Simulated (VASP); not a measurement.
## Ga₂In₂As₄ (ordered alloy cell): computed properties

Computed with PBEsol GGA, VASP's PBE PAW potentials (set 64) (plane waves; VASP).

* **space group**: R3m (160)
* **cell**: a = b = 4.1518 Å, c = 40.8653 Å, α = β = 90.00°, γ = 120.00°
* **volume per atom**: 25.42 Å³/atom
* **band gap (over mesh and band path)**: none (metal, semimetal or under 0.01 eV)
* **density**: 5.46 g/cm³

```
GaInAs2
1.0
    0.00000     2.93573     2.93573
    2.93573     0.00000     2.93573
   11.77885    11.77885    -0.03592
In As Ga
2 4 2
Cartesian
 11.71530  11.71530   0.02763
  5.92724   5.92724   5.81569
  1.47946   1.47946   1.45628
  4.53172   4.53172   1.33974
  7.36016   7.36016   1.44704
 10.19499  10.19499   1.54794
  8.87968   8.87968   5.79899
  8.77875   8.77875   0.02844
```

Unless said otherwise, spin-orbit coupling is left out, though it shifts the bands of the heavy elements here.

The structure was generated: Ga2In2As4 was put into an ordered model structure (R3m), which need not be its known phase. It was relaxed first. Symmetry was kept, so distortions that lower it aren't found.
